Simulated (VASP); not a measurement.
Given:

```
CELL_PARAMETERS angstrom
      1.48655    -2.57479     0.00000
      1.48655     2.57479     0.00000
      0.00000     0.00000     5.48922
ATOMIC_POSITIONS crystal
  Cd 0.33333 0.66667 0.25000
  Cd 0.66667 0.33333 0.75000
```

These are MS2 meta-GGA, VASP's PBE PAW potentials (set 64) (plane waves; VASP) values and carry that method's errors. Settings: 520 eV cut-off, 14×14×7 Γ-centred mesh, first-order Methfessel-Paxton smearing of 0.10 eV, potentials Cd.

Question: The ions and cell shape at fixed volume are relaxed. Which structure does the run end with?

Answer: 
```
CELL_PARAMETERS angstrom
      1.51111    -2.61731     0.00000
      1.51111     2.61731     0.00000
      0.00000     0.00000     5.31228
ATOMIC_POSITIONS crystal
  Cd 0.33333 0.66667 0.25000
  Cd 0.66667 0.33333 0.75000
```
Space group P6_3/mmc (194), at a tolerance of 0.03 Å.

Question: How much energy does the relaxation gain?

Answer: The energy (σ→0) changes by -3.0 meV/atom, in 7 ionic steps.

The compound is Cd in the hcp structure. This run relaxes it. Symmetry was kept, so distortions that lower it aren't found.
